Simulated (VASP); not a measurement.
# Al in VASP: relaxation of the atoms with PBE

Aim: the relaxation of the atoms of Al with PBE.

All numbers are computed with VASP 6.6.1; they aren't measurements. Logs are shortened: lines on timing, memory, paths and dates and some standing lists are left out, and cuts for length are marked.

## 1. The cell of the first run

The cell holds a slab with vacuum, 19 atoms: a = 5.728 Å, b = 8.591 Å, c = 17.677 Å, α = 90.00°, β = 90.00°, γ = 60.00°.

## 2. Relaxation of the atoms, PBE

Contents of INCAR:

```
PREC = Accurate ; ENCUT = 520
EDIFF = 1E-6 ; ISMEAR = -1
SIGMA = 0.05 ; LREAL = Auto
LASPH = T ; NELM = 100
ALGO = Normal ; ISIF = 2
LWAVE = F ; LCHARG = F
GGA = PE ; IBRION = 2
NSW = 45 ; EDIFFG = -0.08
```

Contents of KPOINTS:

```
regular mesh
0
Gamma
  2 2 1
```

Contents of POSCAR:

```
Al
1.0
    5.7275650000      0.0000000000      0.0000000000
    4.2956740000      7.4403250000      0.0000000000
    0.0000000000      0.0000000000     17.6765370000
Al
19
Selective dynamics
Direct
    0.1666667000      0.1111111000      0.0565722000  F F F
    0.6666667000      0.1111111000      0.0565722000  F F F
    0.1666667000      0.4444444000      0.0565722000  F F F
    0.6666667000      0.4444444000      0.0565722000  F F F
    0.1666667000      0.7777778000      0.0565722000  F F F
    0.6666667000      0.7777778000      0.0565722000  F F F
   -0.1666667000      0.2222222000      0.1888531000  T T T
    0.3333333000      0.2222222000      0.1888531000  T T T
   -0.1666667000      0.5555556000      0.1888531000  T T T
    0.3333333000      0.5555556000      0.1888531000  T T T
   -0.1666667000      0.8888889000      0.1888531000  T T T
    0.3333333000      0.8888889000      0.1888531000  T T T
    0.0000000000      0.0000000000      0.3211340000  T T T
    0.5000000000      0.0000000000      0.3211340000  T T T
    0.0000000000      0.3333333000      0.3211340000  T T T
    0.5000000000      0.3333333000      0.3211340000  T T T
    0.0000000000      0.6666667000      0.3211340000  T T T
    0.5000000000      0.6666667000      0.3211340000  T T T
    0.3470137000      0.8765795000      0.4308840000  T T T
```

Potentials or basis: VASP PAW PBE potentials, release 64 (Al).

On the command line:

```bash
cat potpaw_PBE.64/Al/POTCAR > POTCAR
mpirun -np 1 vasp_std > vasp.out
```

OUTCAR:

```text
PREC = Accurate
   ENCUT = 520
   EDIFF = 1E-6
   ISMEAR = -1
   LREAL = Auto
   LASPH = T
   NELM = 100
   ISIF = 2
   GGA = PE
   IBRION = 2
   NSW = 45
   EDIFFG = -0.08

 ion  position               nearest neighbor table
   1  0.167  0.111  0.057-   8 2.86  12 2.86   3 2.86   5 2.86   6 2.86   4 2.86   7 2.86   2 2.86
                             2 2.86
   2  0.667  0.111  0.057-   7 2.86  11 2.86   4 2.86   6 2.86   5 2.86   3 2.86   8 2.86   1 2.86
                             1 2.86
   3  0.167  0.444  0.057-   8 2.86   1 2.86   2 2.86   9 2.86  10 2.86   4 2.86   4 2.86   6 2.86
                             5 2.86
   4  0.667  0.444  0.057-   7 2.86   2 2.86   1 2.86  10 2.86   9 2.86   3 2.86   3 2.86   5 2.86
                             6 2.86
   5  0.167  0.778  0.057-  12 2.86  10 2.86   1 2.86   2 2.86  11 2.86   6 2.86   6 2.86   4 2.86
                             3 2.86
   6  0.667  0.778  0.057-  11 2.86   9 2.86   2 2.86   1 2.86  12 2.86   5 2.86   5 2.86   3 2.86
                             4 2.86
   7  0.833  0.222  0.189-   2 2.86  13 2.86   4 2.86  16 2.86  11 2.86  15 2.86  12 2.86   1 2.86
                             8 2.86   8 2.86  10 2.86   9 2.86
   8  0.333  0.222  0.189-   1 2.86  14 2.86   3 2.86  15 2.86  12 2.86  16 2.86  11 2.86   2 2.86
                             7 2.86   7 2.86   9 2.86  10 2.86
   9  0.833  0.556  0.189-   6 2.86  18 2.86  11 2.86  17 2.86  12 2.86   3 2.86   4 2.86  15 2.86
[... 4 lines left out ...]
                             8 2.86   5 2.86  12 2.86  12 2.86
  12  0.333  0.889  0.189-   5 2.86  18 2.86   1 2.86  13 2.86   8 2.86  10 2.86  14 2.86   9 2.86
                             7 2.86   6 2.86  11 2.86  11 2.86
  13  0.000  0.000  0.321-  19 2.59   7 2.86  12 2.86  17 2.86  15 2.86  11 2.86  18 2.86  16 2.86
                            14 2.86  14 2.86
  14  0.500  0.000  0.321-  19 2.57   8 2.86  11 2.86  18 2.86  16 2.86  12 2.86  17 2.86  15 2.86
                            13 2.86  13 2.86
  15  0.000  0.333  0.321-   8 2.86  13 2.86   7 2.86  14 2.86   9 2.86  16 2.86  16 2.86  18 2.86
                            17 2.86
  16  0.500  0.333  0.321-   7 2.86  14 2.86   8 2.86  13 2.86  10 2.86  15 2.86  15 2.86  17 2.86
                            18 2.86
  17  0.000  0.667  0.321-  11 2.86  10 2.86  13 2.86   9 2.86  14 2.86  18 2.86  18 2.86  16 2.86
                            15 2.86
  18  0.500  0.667  0.321-  19 2.49  12 2.86   9 2.86  14 2.86  10 2.86  13 2.86  17 2.86  17 2.86
                            15 2.86  16 2.86
  19  0.347  0.877  0.431-  18 2.49  14 2.57  13 2.59

  LATTYP: Found a simple monoclinic cell.
 ALAT       =     5.7275650000
 B/A-ratio  =     3.0862219809
 C/A-ratio  =     1.3228756151
 COS(beta)  =    -0.1889822093

  Lattice vectors:

 A1 = (   5.7275650000,   0.0000000000,   0.0000000000)
 A2 = (   0.0000000000,   0.0000000000, -17.6765370000)
 A3 = (  -1.4318910000,   7.4403250000,   0.0000000000)

Analysis of symmetry for initial positions (statically):
=====================================================================
 Subroutine PRICEL returns:
 Original cell was already a primitive cell.

 Routine SETGRP: Setting up the symmetry group for a
 simple monoclinic supercell.

 Subroutine GETGRP returns: Found  1 space group operations
 (whereof  1 operations were pure point group operations)
 out of a pool of  4 trial point group operations.

The static configuration has the point symmetry C_1 .

Analysis of symmetry for dynamics (positions and initial velocities):
=====================================================================
 Subroutine PRICEL returns:
 Original cell was already a primitive cell.

 Routine SETGRP: Setting up the symmetry group for a
 simple monoclinic supercell.

 Subroutine GETGRP returns: Found  1 space group operations
 (whereof  1 operations were pure point group operations)
 out of a pool of  4 trial point group operations.

The dynamic configuration has the point symmetry C_1 .

Analysis of constrained symmetry for selective dynamics:
=====================================================================
 Subroutine PRICEL returns:
 Original cell was already a primitive cell.

 Routine SETGRP: Setting up the symmetry group for a
 simple monoclinic supercell.

 Subroutine GETGRP returns: Found  1 space group operations
 (whereof  1 operations were pure point group operations)
 out of a pool of  4 trial point group operations.

The constrained configuration has the point symmetry C_1 .

 Subroutine INISYM returns: Found  1 space group operations
 (whereof  1 operations are pure point group operations),
 and found     1 'primitive' translations

[... 55 lines left out ...]
                19          19

----------------------------------------------------------------------------------------

 KPOINTS: regular mesh

Automatic generation of k-mesh.
 Grid dimensions read from file:
 generate k-points for:    2    2    1

 Generating k-lattice:

  Cartesian coordinates                     Fractional coordinates (reciprocal lattice)
     0.087297132 -0.050401027  0.000000000     0.500000000  0.000000000  0.000000000
     0.000000000  0.067201366  0.000000000     0.000000000  0.500000000  0.000000000
     0.000000000  0.000000000  0.056572167     0.000000000  0.000000000  1.000000000

  Length of vectors
     0.100802048  0.067201366  0.056572167

  Shift w.r.t. Gamma in fractional coordinates (k-lattice)
     0.000000000  0.000000000  0.000000000

 Subroutine IBZKPT returns following result:
 ===========================================

 Found      4 irreducible k-points:

 Following reciprocal coordinates:
            Coordinates               Weight
  0.000000  0.000000  0.000000      1.000000
  0.500000 -0.000000  0.000000      1.000000
  0.000000  0.500000  0.000000      1.000000
  0.500000  0.500000  0.000000      1.000000
   k-points           NKPTS =      4   k-points in BZ     NKDIM =      4   number of bands    NBANDS=     38
   number of dos      NEDOS =    301   number of ions     NIONS =     19
   total plane-waves  NPLWV = 430080
   dimension x,y,z NGX =    48 NGY =   64 NGZ =  140
   dimension x,y,z NGXF=    96 NGYF=  128 NGZF=  280
   ions per type =              19
   NGX,Y,Z   is equivalent  to a cutoff of  13.93, 12.38, 13.17 a.u.
   NGXF,Y,Z  is equivalent  to a cutoff of  27.86, 24.77, 26.33 a.u.
 SYSTEM =  unknown system
   PREC   = accura    normal or accurate (medium, high low for compatibility)
   ISTART =      0    job   : 0-new  1-cont  2-samecut
   ICHARG =      2    charge: 1-file 2-atom 10-const
   ISPIN  =      1    spin polarized calculation?
   LNONCOLLINEAR =      F non collinear calculations
   LSORBIT =      F    spin-orbit coupling
   LASPH  =      T    aspherical Exc in radial PAW
   ENCUT  =  520.0 eV  38.22 Ry    6.18 a.u.  10.65 15.97 32.87*2*pi/ulx,y,z
   NELM   =    100;   NELMIN=  2; NELMDL= -5     # of ELM steps
   EDIFF  = 0.1E-05   stopping-criterion for ELM
   LREAL  =      T    real-space projection
   EDIFFG = -.8E-01   stopping-criterion for IOM
   NSW    =     45    number of steps for IOM
   IBRION =      2    ionic relax: 0-MD 1-quasi-New 2-CG
   NFREE  =      1    steps in history (QN), initial steepest desc. (CG)
   ISIF   =      2    stress and relaxation
   ISYM   =      2    0-nonsym 1-usesym 2-fastsym
   POTIM  = 0.5000    time-step for ionic-motion
   TEBEG  =    0.0;   TEEND  =   0.0 temperature during run
   PSTRESS=    0.0 pullay stress
   NELECT =      57.0000    total number of electrons
   NUPDOWN=      -1.0000    fix difference up-down
   EMIN   =  10.00;   EMAX   =-10.00  energy-range for DOS
   EFERMI =   0.00;   METHOD = LEGACY
   ISMEAR =    -1;   SIGMA  =   0.05  broadening in eV -4-tet -1-fermi 0-gaus
   EFERMI_NEDOS =   21; number of points for ismear=-14 and -15
   IALGO  =     38    algorithm
   IMIX   =      4    mixing-type and parameters
     AMIX     =   0.40;   BMIX     =  1.00
     AMIX_MAG =   1.60;   BMIX_MAG =  1.00
  volume/ion in A,a.u.               =      39.65       267.55
  Fermi-wavevector in a.u.,A,eV,Ry     =   0.692437  1.308516  6.523566  0.479469
  Thomas-Fermi vector in A             =   1.774369
   LORBIT       =      0    0 simple, 1 ext, 2 COOP (PROOUT), +10 PAW based schemes
   GGA     = PE    functional components
   LHFCALC =     F    Hartree Fock is set to
   AEXX    =    0.0000 exact exchange contribution
   IVDW    =     0    specifies the selected vdW correction
   LEPSILON=     F    determine dielectric tensor
   LRPA    =     F    only Hartree local field effects (RPA)
 conjugate gradient relaxation of ions
 non-spin polarized calculation
  energy-cutoff  :      520.00
  volume of cell :      753.28
 maximum number of plane-waves:     20332
 NGX is ok and might be reduce to    48
   NGX = 21   NGY = 31   NGZ = 65

--------------------------------------- Ionic step        1  -------------------------------------------

 number of electron      57.0000000 magnetization

 Free energy of the ion-electron system (eV)
  ---------------------------------------------------
  ext. energy  EPLUGINS =         0.00000000
  ---------------------------------------------------
  free energy    TOTEN  =       -65.32744425 eV

  energy without entropy =      -65.22299937  energy(sigma->0) =      -65.27522181

------------------------ aborting loop because EDIFF is reached ----------------------------------------

  FORCE on cell =-STRESS in cart. coord.  units (eV):
  Direction    XX          YY          ZZ          XY          YZ          ZX
  --------------------------------------------------------------------------------------
  -------------------------------------------------------------------------------------
  Total       -9.1143785     -3.3991922      6.1468774      1.1733432     -0.5612440      0.1258981
  in kB      -19.3855677     -7.2298149     13.0739257      2.4956088     -1.1937220      0.2677754
  external PRESSURE =      -4.5138190 kB  Pullay stress =       0.0000000 kB
[... 140 lines left out ...]
  FREE ENERGIE OF THE ION-ELECTRON SYSTEM (eV)
  ---------------------------------------------------
  free  energy   TOTEN  =       -65.4830341071 eV

  energy  without entropy=      -65.3742366912  energy(sigma->0) =      -65.42863540

[... ionic steps 4 to 11 ...]

--------------------------------------- Ionic step       12  -------------------------------------------

 number of electron      57.0000000 magnetization

------------------------ aborting loop because EDIFF is reached ----------------------------------------
[... 101 lines left out ...]
--------------------------------------- Ionic step       14  -------------------------------------------

 number of electron      57.0000000 magnetization

 Free energy of the ion-electron system (eV)
  ---------------------------------------------------
  ext. energy  EPLUGINS =         0.00000000
  ---------------------------------------------------
  free energy    TOTEN  =       -65.58674197 eV

  energy without entropy =      -65.50229665  energy(sigma->0) =      -65.54451931

 E-fermi :   0.8873     XC(G=0):  -5.4478

 val. band max:        0.8681036889   @ k =   0.5000   0.5000   0.0000
 cond. band min:       0.9070964431   @ k =   0.5000  -0.0000   0.0000
 fundamental gap:      0.0389927542
 Fermi energy:         0.8873338577

 k-point     1 :       0.0000    0.0000    0.0000
  band No.  band energies     occupation
      1      -9.3179      2.00000
      2      -7.8303      2.00000
      3      -6.7113      2.00000
      4      -6.6454      2.00000
      5      -5.6721      2.00000
      6      -5.2117      2.00000
[... 199 lines left out ...]
  FREE ENERGIE OF THE ION-ELECTRON SYSTEM (eV)
  ---------------------------------------------------
  free  energy   TOTEN  =       -65.5867419680 eV

  energy  without entropy=      -65.5022966491  energy(sigma->0) =      -65.54451931

 reached required accuracy - stopping structural energy minimisation
```

Run time: 58 min. Hardware: 1 thread of Oxide Virtual Turin-like, shared host; peak memory 0.85 GiB.

What came out:

- Free energy: -65.5867 eV
- Energy gained by relaxing: 13.6 meV/atom
- Ionic steps: 14
- Band gap on the k mesh: zero (an odd number of electrons rules out a gap without spin polarisation)

The path:
```
step  energy change (eV)  largest force on free atoms (eV/Å)  pressure (GPa)
   1              0.0000                              1.1510           -0.45
   2             -0.1257                              0.4512           -0.57
   3             -0.1556                              0.2843           -0.63
   4             -0.1673                              0.2529           -0.66
   5             -0.1898                              0.1714           -0.72
   6             -0.1773                              0.3548           -0.81
   7             -0.1942                              0.1796           -0.76
   8             -0.2080                              0.1571           -0.80
   9             -0.2339                              0.1438           -0.92
  10             -0.2204                              0.3169           -1.13
  11             -0.2389                              0.2014           -1.00
  12             -0.2518                              0.0847           -1.12
  13             -0.2524                              0.1218           -1.16
  14             -0.2593                              0.0506           -1.24
```

Final structure:
```cif
data_structure
_symmetry_space_group_name_H-M 'P 1'
_symmetry_Int_Tables_number 1
_cell_length_a 5.7276
_cell_length_b 8.5913
_cell_length_c 17.6765
_cell_angle_alpha 90.000
_cell_angle_beta 90.000
_cell_angle_gamma 60.000
_cell_volume 753.28
loop_
_atom_site_label
_atom_site_type_symbol
_atom_site_fract_x
_atom_site_fract_y
_atom_site_fract_z
_atom_site_occupancy
Al1 Al 0.16667 0.11111 0.05657 1
Al2 Al 0.66667 0.11111 0.05657 1
Al3 Al 0.16667 0.44444 0.05657 1
Al4 Al 0.66667 0.44444 0.05657 1
Al5 Al 0.16667 0.77778 0.05657 1
Al6 Al 0.66667 0.77778 0.05657 1
Al7 Al 0.83877 0.21950 0.19339 1
Al8 Al 0.33214 0.22161 0.19258 1
Al9 Al 0.83513 0.55133 0.19488 1
Al10 Al 0.33841 0.55303 0.19340 1
Al11 Al 0.83960 0.88505 0.19505 1
Al12 Al 0.33380 0.88924 0.19257 1
Al13 Al 0.99141 0.00406 0.32923 1
Al14 Al 0.51060 0.00059 0.32686 1
Al15 Al 0.00729 0.32874 0.32666 1
Al16 Al 0.50601 0.32598 0.32726 1
Al17 Al 0.00421 0.66059 0.34282 1
Al18 Al 0.52008 0.64399 0.33009 1
Al19 Al 0.34629 0.87498 0.44375 1
```

Levels at points of the mesh, in eV from the Fermi level:
```
           k point  band 26  band 27  band 28  band 29  band 30  band 31
(0.00, 0.00, 0.00)    -0.48    -0.38    -0.32    -0.18     0.07     0.27
(0.50, 0.00, 0.00)    -0.56    -0.42    -0.20     0.02     0.76     1.11
(0.00, 0.50, 0.00)    -0.80    -0.65    -0.35    -0.30    -0.28    -0.18
(0.50, 0.50, 0.00)    -0.02     0.10     0.52     0.59     0.69     1.08
```

Caveat: the k points lie up to 0.56 Å⁻¹ apart, too coarse for converged energies and pressures of a metal; there is no dipole correction, which matters where the two faces differ.

The gap in the log of VASP goes by the Fermi energy; the results here count the filled bands.